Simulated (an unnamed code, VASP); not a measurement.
**Cross-check of SnO2 between VASP and the unnamed code**

Wanted: the spread between two codes on one cell, functional and k mesh. The cell is taken from a series of runs on this material, whose earlier steps may have relaxed, scaled, displaced or heated it; both programs get it as it stands.

Main program and level: unnamed code; plane waves, with VASP 6.6.1 beside it; PBE.

## (1) The starting structure

The cell holds 3 atoms: 1 Sn and 2 O. Cell: a = 3.008 Å, b = 3.008 Å, c = 28.700 Å, α = 90.0°, β = 90.0°, γ = 120.0°. Vacuum lies along c.

As a file:

```cif
data_structure
_symmetry_space_group_name_H-M 'P 1'
_symmetry_Int_Tables_number 1
_cell_length_a 3.0084
_cell_length_b 3.0084
_cell_length_c 28.7000
_cell_angle_alpha 90.000
_cell_angle_beta 90.000
_cell_angle_gamma 120.000
_cell_volume 224.95
loop_
_atom_site_label
_atom_site_type_symbol
_atom_site_fract_x
_atom_site_fract_y
_atom_site_fract_z
_atom_site_occupancy
Sn1 Sn 0.33333 0.66667 0.34843 1
O2 O 0.66667 0.33333 0.39168 1
O3 O 0.66667 0.33333 0.30518 1
```

## (2) VASP: zone-centre phonons, PBE, pair 1

Second derivatives magnify differences that forces hide, and they need a tight electronic threshold.

Lines of VASP's logs that name or quote its potential files are left out.

Input file INCAR:

```
SYSTEM = SnO2
PREC = Accurate
ENCUT = 600
EDIFF = 1E-08
NELM = 120
ISMEAR = 0
SIGMA = 0.01
LREAL = .FALSE.
ALGO = Normal
GGA = PE
NBANDS = 19
LORBIT = 11
LWAVE = .FALSE.
LCHARG = .FALSE.
ISIF = 2
IBRION = 8
LASPH = .TRUE.
GGA_COMPAT = .FALSE.
EFERMI = MIDGAP
NELMDL = -8
KPAR = 2
```

Input file POSCAR:

```
SnO2
1.0
    3.0083832406      0.0000000000      0.0000000000
   -1.5041916203      2.6053363107      0.0000000000
    0.0000000000      0.0000000000     28.7000000000
Sn O
1 2
Direct
    0.3333333333      0.6666666667      0.3484320557
    0.6666666666      0.3333333334      0.3916811968
    0.6666666666      0.3333333334      0.3051829146
```

Input file KPOINTS:

```
Automatic mesh
0
Gamma
12 12 1
0 0 0
```

The projector-augmented-wave data sets are Sn_d and O (PBE family, release 64).

Launch:

```
$ mpirun -np 2 vasp_std
```

Numbers of over 12 decimals in the logs are rounded to 6 here.

The log of the run:

```text
[banner, memory and clock lines left out]
running    2 mpi-ranks, on    1 nodes
 distrk:  each k-point on    1 cores,    2 groups
 distr:  one band on    1 cores,    1 groups

 POSCAR found type information on POSCAR SnO
 POSCAR found :  2 types and       3 ions
 LDA part: xc-table for (Slater+PW92), standard interpolation
 POSCAR, INCAR and KPOINTS ok, starting setup
 FFT: planning ... GRIDC
 FFT: planning ... GRID_SOFT
 FFT: planning ... GRID
 WAVECAR not read
 entering main loop
       N       E                     dE             d eps       ncg     rms          rms(c)
DAV:   1     0.257349120676E+03    0.25735E+03   -0.12407E+04   802   0.126E+03
DAV:   2     0.162729101508E+02   -0.24108E+03   -0.23312E+03   999   0.296E+02
DAV:   3    -0.184604530273E+02   -0.34733E+02   -0.34074E+02   889   0.135E+02
DAV:   4    -0.195175902076E+02   -0.10571E+01   -0.10565E+01  1024   0.283E+01
DAV:   5    -0.195341421340E+02   -0.16552E-01   -0.16551E-01   944   0.347E+00
DAV:   6    -0.195349394340E+02   -0.79730E-03   -0.79729E-03  1030   0.707E-01
DAV:   7    -0.195349617135E+02   -0.22280E-04   -0.22279E-04  1032   0.919E-02
DAV:   8    -0.195349619186E+02   -0.20509E-06   -0.20513E-06  1011   0.986E-03    0.104E+01
DAV:   9    -0.166443640380E+02    0.28906E+01   -0.14122E+01  1073   0.657E+01    0.442E+00
DAV:  10    -0.166492555998E+02   -0.48916E-02   -0.10193E+00   781   0.786E+00    0.221E+00
DAV:  11    -0.166208424526E+02    0.28413E-01   -0.12725E-01   993   0.307E+00    0.738E-01
DAV:  12    -0.166154371738E+02    0.54053E-02   -0.18011E-02  1202   0.202E+00    0.131E-01
DAV:  13    -0.166160891094E+02   -0.65194E-03   -0.25742E-03   937   0.498E-01    0.512E-02
DAV:  14    -0.166161460882E+02   -0.56979E-04   -0.38332E-04  1185   0.263E-01    0.159E-02
[...]
DAV:  21    -0.166164295205E+02   -0.23791E-05   -0.66007E-08   763   0.162E-03    0.221E-04
DAV:  22    -0.166164298854E+02   -0.36492E-06   -0.88044E-09   817   0.896E-04    0.102E-04
DAV:  23    -0.166164300350E+02   -0.14956E-06   -0.26973E-09   749   0.313E-04    0.665E-05
DAV:  24    -0.166164301158E+02   -0.80800E-07   -0.77653E-10   739   0.220E-04    0.325E-05
DAV:  25    -0.166164301864E+02   -0.70680E-07   -0.65590E-10   741   0.290E-04    0.757E-05
DAV:  26    -0.166164302194E+02   -0.32962E-07   -0.30108E-10   695   0.240E-04    0.153E-05
DAV:  27    -0.166164302349E+02   -0.15542E-07   -0.32163E-12   687   0.108E-04    0.563E-06
DAV:  28    -0.166164302419E+02   -0.69476E-08    0.31166E-11   643   0.662E-05
   1 F= -.16616430E+02 E0= -.16616430E+02  d E =0.000000E+00
 Linear response reoptimize wavefunctions to high precision
DAV:   1    -0.166164302461E+02   -0.42201E-08    0.32587E-11   684   0.373E-05
DAV:   2    -0.166164302461E+02    0.49113E-10    0.34009E-11   720   0.183E-05
 Linear response DOF=           4
 Linear response progress:
  Degree of freedom:   1/  4
       N       E                     dE             d eps       ncg     rms          rms(c)
RMM:   1    -0.196211472354E+00   -0.19621E+00    0.21415E+00  3559   0.187E+01
RMM:   2    -0.202453305831E+00   -0.62418E-02   -0.17693E-02  5100   0.113E+00    0.924E-02
RMM:   3    -0.202231449028E+00    0.22186E-03   -0.14084E-03  5185   0.278E-01    0.516E-02
RMM:   4    -0.201887029531E+00    0.34442E-03   -0.13735E-04  5385   0.895E-02    0.273E-02
RMM:   5    -0.201691271946E+00    0.19576E-03   -0.28497E-05  5409   0.399E-02    0.596E-03
RMM:   6    -0.201693813488E+00   -0.25415E-05   -0.36320E-06  5942   0.138E-02    0.288E-03
RMM:   7    -0.201704067486E+00   -0.10254E-04   -0.13714E-06  5770   0.511E-03    0.352E-04
RMM:   8    -0.201703425127E+00    0.64236E-06    0.10135E-06  5987   0.194E-03    0.282E-04
RMM:   9    -0.201705430653E+00   -0.20055E-05   -0.27010E-08  5933   0.852E-04    0.214E-05
RMM:  10    -0.201705422644E+00    0.80091E-08    0.13211E-07  6255   0.356E-04    0.174E-05
RMM:  11    -0.201705457808E+00   -0.35164E-07    0.14159E-08  6175   0.166E-04    0.682E-06
RMM:  12    -0.201705470604E+00   -0.12796E-07   -0.28563E-09  6049   0.873E-05    0.358E-06
RMM:  13    -0.201705475046E+00   -0.44414E-08   -0.10241E-08  5927   0.508E-05    0.194E-06
 first order change of Fermi-energy   0.63797E-05
 force on displaced ion       1 direction 1 : -12.420   0.000   0.000
 Linear response progress:
  Degree of freedom:   2/  4
       N       E                     dE             d eps       ncg     rms          rms(c)
RMM:   1    -0.251717528258E+00   -0.25172E+00    0.27480E+00   948   0.203E+01
RMM:   2    -0.255001683804E+00   -0.32842E-02   -0.22705E-02  1277   0.132E+00    0.145E-01
RMM:   3    -0.253095698868E+00    0.19060E-02   -0.30894E-03  1377   0.433E-01    0.990E-02
RMM:   4    -0.251496000618E+00    0.15997E-02   -0.14590E-03  1390   0.275E-01    0.427E-02
RMM:   5    -0.251295745430E+00    0.20026E-03   -0.86722E-05  1425   0.731E-02    0.245E-02
RMM:   6    -0.251129282409E+00    0.16646E-03   -0.76246E-05  1401   0.513E-02    0.123E-02
RMM:   7    -0.251164947929E+00   -0.35666E-04   -0.45652E-07  1365   0.166E-02    0.200E-03
RMM:   8    -0.251172073169E+00   -0.71252E-05   -0.42916E-06  1419   0.748E-03    0.153E-03
RMM:   9    -0.251171550928E+00    0.52224E-06   -0.36121E-06  1408   0.571E-03    0.779E-04
RMM:  10    -0.251175585686E+00   -0.40348E-05   -0.81376E-07  1381   0.257E-03    0.269E-04
RMM:  11    -0.251174928966E+00    0.65672E-06   -0.39835E-07  1404   0.124E-03    0.244E-04
RMM:  12    -0.251174082549E+00    0.84642E-06   -0.56299E-08  1439   0.114E-03    0.154E-04
RMM:  13    -0.251174110788E+00   -0.28240E-07    0.34769E-07  1464   0.318E-04    0.663E-05
RMM:  14    -0.251174602584E+00   -0.49180E-06    0.18023E-08  1429   0.359E-04    0.345E-05
RMM:  15    -0.251174523000E+00    0.79584E-07   -0.10421E-07  1456   0.135E-04    0.271E-05
RMM:  16    -0.251174491653E+00    0.31347E-07   -0.13403E-07  1443   0.120E-04    0.123E-05
RMM:  17    -0.251174512186E+00   -0.20533E-07   -0.75142E-08  1375   0.689E-05    0.320E-06
RMM:  18    -0.251174497262E+00    0.14924E-07    0.59688E-08  1447   0.316E-05    0.182E-06
RMM:  19    -0.251174496916E+00    0.34572E-09    0.21668E-08  1328   0.277E-05    0.762E-07
 first order change of Fermi-energy  -0.19534E-02
 force on displaced ion       1 direction 3 :  -0.000   0.000 -28.574
 Linear response progress:
  Degree of freedom:   3/  4
       N       E                     dE             d eps       ncg     rms          rms(c)
RMM:   1    -0.364943333249E+00   -0.36494E+00    0.22818E-01  5981   0.396E+00
RMM:   2    -0.352878553628E+00    0.12065E-01   -0.91733E-03  4700   0.115E+00    0.169E-01
RMM:   3    -0.354815959954E+00   -0.19374E-02   -0.14033E-03  5025   0.302E-01    0.927E-02
RMM:   4    -0.356466179834E+00   -0.16502E-02   -0.40898E-04  4798   0.157E-01    0.158E-02
RMM:   5    -0.356452138481E+00    0.14041E-04   -0.37138E-05  5437   0.433E-02    0.679E-03
RMM:   6    -0.356357922292E+00    0.94216E-04   -0.82474E-06  5586   0.186E-02    0.162E-03
RMM:   7    -0.356377445010E+00   -0.19523E-04   -0.63397E-07  5679   0.587E-03    0.820E-04
RMM:   8    -0.356373451948E+00    0.39931E-05    0.26960E-07  5730   0.225E-03    0.132E-04
RMM:   9    -0.356373485830E+00   -0.33882E-07   -0.19659E-07  6001   0.870E-04    0.891E-05
RMM:  10    -0.356373908793E+00   -0.42296E-06    0.24482E-08  5765   0.345E-04    0.236E-05
RMM:  11    -0.356374234561E+00   -0.32577E-06    0.21005E-08  6063   0.139E-04    0.447E-06
RMM:  12    -0.356374334205E+00   -0.99644E-07    0.24562E-08  6078   0.621E-05    0.304E-06
RMM:  13    -0.356374307911E+00    0.26293E-07    0.26173E-08  5804   0.280E-05    0.648E-07
RMM:  14    -0.356374314322E+00   -0.64107E-08    0.10456E-10  5143   0.153E-05    0.360E-07
 first order change of Fermi-energy  -0.90106E-04
 force on displaced ion       2 direction 1 :  -3.853  -0.000  -0.001
 Linear response progress:
  Degree of freedom:   4/  4
       N       E                     dE             d eps       ncg     rms          rms(c)
RMM:   1    -0.413838117850E+00   -0.41384E+00    0.24380E-01  1463   0.433E+00
RMM:   2    -0.402660796345E+00    0.11177E-01   -0.14484E-02  1289   0.893E-01    0.210E-01
RMM:   3    -0.403021657725E+00   -0.36086E-03   -0.22355E-03  1348   0.320E-01    0.846E-02
RMM:   4    -0.403473453003E+00   -0.45180E-03   -0.23663E-04  1348   0.121E-01    0.581E-02
RMM:   5    -0.403803754433E+00   -0.33030E-03   -0.20345E-04  1428   0.959E-02    0.212E-02
RMM:   6    -0.403899494148E+00   -0.95740E-04   -0.19001E-05  1454   0.288E-02    0.802E-03
RMM:   7    -0.403797695235E+00    0.10180E-03   -0.40012E-06  1338   0.142E-02    0.163E-03
RMM:   8    -0.403797814469E+00   -0.11923E-06   -0.36217E-07  1406   0.458E-03    0.116E-03
RMM:   9    -0.403777857923E+00    0.19957E-04   -0.99041E-07  1345   0.424E-03    0.500E-04
RMM:  10    -0.403769674450E+00    0.81835E-05   -0.31767E-07  1438   0.210E-03    0.282E-04
RMM:  11    -0.403761437120E+00    0.82373E-05   -0.17738E-07  1434   0.136E-03    0.164E-04
RMM:  12    -0.403759634071E+00    0.18030E-05    0.12828E-07  1387   0.809E-04    0.638E-05
RMM:  13    -0.403758546939E+00    0.10871E-05   -0.24589E-08  1498   0.427E-04    0.531E-05
RMM:  14    -0.403757876337E+00    0.67060E-06   -0.53384E-08  1380   0.274E-04    0.239E-05
RMM:  15    -0.403757439208E+00    0.43713E-06    0.50502E-08  1475   0.150E-04    0.141E-05
RMM:  16    -0.403757149157E+00    0.29005E-06   -0.43434E-08  1415   0.134E-04    0.802E-06
RMM:  17    -0.403757053269E+00    0.95888E-07    0.15711E-07  1446   0.768E-05    0.434E-06
RMM:  18    -0.403757002192E+00    0.51077E-07   -0.23786E-08  1452   0.562E-05    0.232E-06
RMM:  19    -0.403756979300E+00    0.22892E-07   -0.41591E-08  1469   0.326E-05    0.786E-07
RMM:  20    -0.403756976628E+00    0.26717E-08    0.38723E-08  1473   0.157E-05    0.553E-07
 first order change of Fermi-energy  -0.93604E+00
 force on displaced ion       2 direction 3 :   0.000  -0.000 -18.713
 Linear response finished
```

Hardware: 2 MPI ranks of Intel Xeon Platinum 8488C (Sapphire Rapids), shared host.

From OUTCAR (step 2):

```text
ion  position               nearest neighbor table
   1  0.333  0.667  0.348-   2 2.13   3 2.13   2 2.13   3 2.13   2 2.13   3 2.13
   2  0.667  0.333  0.392-   1 2.13   1 2.13   1 2.13
   3  0.667  0.333  0.305-   1 2.13   1 2.13   1 2.13

  LATTYP: Found a hexagonal cell.
 ALAT       =     3.0083832406
 C/A-ratio  =     9.5400079394

 Subroutine GETGRP returns: Found 12 space group operations
 (whereof  6 operations were pure point group operations)

The static configuration has the point symmetry C_3v.
 The point group associated with its full space group is D_3h.

 Found     19 irreducible k-points:

   k-points           NKPTS =     19   k-points in BZ     NKDIM =     19   number of bands    NBANDS=     19

   dimension x,y,z NGX =    24 NGY =   24 NGZ =  240
   dimension x,y,z NGXF=    48 NGYF=   48 NGZF=  480

   ENCUT  =  600.0 eV  44.10 Ry    6.64 a.u.   6.01  6.01 57.32*2*pi/ulx,y,z

   NELECT =      26.0000    total number of electrons

 k-points in reciprocal lattice and weights: Automatic mesh
   0.00000000  0.00000000  0.00000000       0.007
   0.08333333  0.00000000  0.00000000       0.042
   0.16666667 -0.00000000  0.00000000       0.042
   0.25000000  0.00000000  0.00000000       0.042
   0.33333333  0.00000000  0.00000000       0.042
   0.41666667 -0.00000000  0.00000000       0.042
   0.50000000  0.00000000  0.00000000       0.021
   0.08333333  0.08333333  0.00000000       0.042
   0.16666667  0.08333333  0.00000000       0.083
[...]
0.33333333  0.25000000  0.00000000       0.083
   0.33333333  0.33333333  0.00000000       0.014

 average (electrostatic) potential at core
       1-112.2686       2 -80.2852       3 -80.2852

  Total        3.6140398      3.6140398      0.1241324      0.0000000      0.0000000      0.0000000
  in kB       25.7409552     25.7409552      0.8841316      0.0000000      0.0000000      0.0000000
  external PRESSURE =      17.4553473 kB  Pullay stress =       0.0000000 kB

  energy-cutoff  :      600.00
  volume of cell :      224.95
      direct lattice vectors                 reciprocal lattice vectors
     3.008383241  0.000000000  0.000000000     0.332404458  0.191913803  0.000000000
    -1.504191620  2.605336311  0.000000000     0.000000000  0.383827606  0.000000000
     0.000000000  0.000000000 28.700000000     0.000000000  0.000000000  0.034843206

 POSITION                                       TOTAL-FORCE (eV/Angst)
 -----------------------------------------------------------------------------------
     -0.00000      1.73689     10.00000         0.000000     -0.000000     -0.000000
      1.50419      0.86845     11.24125        -0.000000      0.000000      0.082579
      1.50419      0.86845      8.75875        -0.000000     -0.000000     -0.082579
 -----------------------------------------------------------------------------------
    total drift:                                0.000001     -0.000001      0.000102

 Eigenvectors and eigenvalues of the dynamical matrix
 ----------------------------------------------------

   1 f  =   18.799280 THz   118.119360 2PiTHz  627.076481 cm-1    77.747540 meV
             X         Y         Z           dx          dy          dz
     -0.000000  1.736891 10.000000    -0.000000   -0.000000   -0.000000
      1.504192  0.868445 11.241250     0.000000    0.000000   -0.707107
      1.504192  0.868445  8.758750     0.000000    0.000000    0.707107

   2 f  =   16.645973 THz   104.589732 2PiTHz  555.249889 cm-1    68.842181 meV
             X         Y         Z           dx          dy          dz
     -0.000000  1.736891 10.000000    -0.000000   -0.000000    0.460772
      1.504192  0.868445 11.241250     0.000000    0.000000   -0.627570
      1.504192  0.868445  8.758750     0.000000   -0.000000   -0.627570

   3 f  =   10.980172 THz    68.990458 2PiTHz  366.259126 cm-1    45.410324 meV
             X         Y         Z           dx          dy          dz
     -0.000000  1.736891 10.000000    -0.000005   -0.460526   -0.000000
      1.504192  0.868445 11.241250     0.000007    0.627661   -0.000000
      1.504192  0.868445  8.758750     0.000007    0.627661   -0.000000

   4 f  =   10.980172 THz    68.990458 2PiTHz  366.259126 cm-1    45.410324 meV
             X         Y         Z           dx          dy          dz
     -0.000000  1.736891 10.000000     0.460526   -0.000005    0.000000
      1.504192  0.868445 11.241250    -0.627661    0.000007   -0.000000
      1.504192  0.868445  8.758750    -0.627661    0.000007   -0.000000

   5 f  =    4.764445 THz    29.935894 2PiTHz  158.924794 cm-1    19.704154 meV
             X         Y         Z           dx          dy          dz
     -0.000000  1.736891 10.000000    -0.000000    0.000000    0.000000
      1.504192  0.868445 11.241250     0.000000    0.707107    0.000000
      1.504192  0.868445  8.758750    -0.000000   -0.707107    0.000000

   6 f  =    4.764445 THz    29.935894 2PiTHz  158.924794 cm-1    19.704154 meV
             X         Y         Z           dx          dy          dz
     -0.000000  1.736891 10.000000    -0.000000    0.000000    0.000000
      1.504192  0.868445 11.241250    -0.707107    0.000000    0.000000
      1.504192  0.868445  8.758750     0.707107   -0.000000    0.000000

   7 f/i=    0.000357 THz     0.002245 2PiTHz    0.011916 cm-1     0.001477 meV
             X         Y         Z           dx          dy          dz
     -0.000000  1.736891 10.000000    -0.000000    0.000000   -0.887519
      1.504192  0.868445 11.241250    -0.000000    0.000000   -0.325815
      1.504192  0.868445  8.758750    -0.000000    0.000000   -0.325815

   8 f/i=    0.003280 THz     0.020610 2PiTHz    0.109413 cm-1     0.013566 meV
             X         Y         Z           dx          dy          dz
     -0.000000  1.736891 10.000000    -0.062713   -0.885428   -0.000000
      1.504192  0.868445 11.241250    -0.023007   -0.324827   -0.000000
      1.504192  0.868445  8.758750    -0.023007   -0.324827   -0.000000

   9 f/i=    0.003280 THz     0.020610 2PiTHz    0.109413 cm-1     0.013566 meV
             X         Y         Z           dx          dy          dz
     -0.000000  1.736891 10.000000    -0.885428    0.062713    0.000000
      1.504192  0.868445 11.241250    -0.324827    0.023007    0.000000
      1.504192  0.868445  8.758750    -0.324827    0.023007    0.000000

 ELASTIC MODULI CONTR FROM IONIC RELAXATION (kBar)
 Direction    XX          YY          ZZ          XY          YZ          ZX
 --------------------------------------------------------------------------------
 XX         -40.1208      5.7460    -93.1918     -0.0000     -0.0000     -0.0000
 YY           5.7460    -40.1208    -93.1918      0.0000     -0.0000      0.0000
 ZZ         -93.1918    -93.1918   -505.2954     -0.0000     -0.0000      0.0000
 XY          -0.0000      0.0000     -0.0000    -22.9334      0.0000      0.0000
 YZ          -0.0000      0.0000     -0.0000      0.0000    -69.1962     -0.0000
 ZX          -0.0000      0.0000      0.0000      0.0000     -0.0000     -6.4102
 --------------------------------------------------------------------------------
```

(Part 1 of 3 ends here.)

[Lines on the potential files, build, host, timing and source positions are cut from VASP's logs without a mark.]

[Logs are printed without paths, hosts, clocks, repeated set-up lines and the standing remarks that a program may print on its own settings, such as how far it seeks lower states.]

[Hosts, paths, dates, database ids (printed as entryN), source tags and the programs' standing remarks are cut or masked in the printed files.]

[VASP runs that did not converge can be left out without a line of their own.]
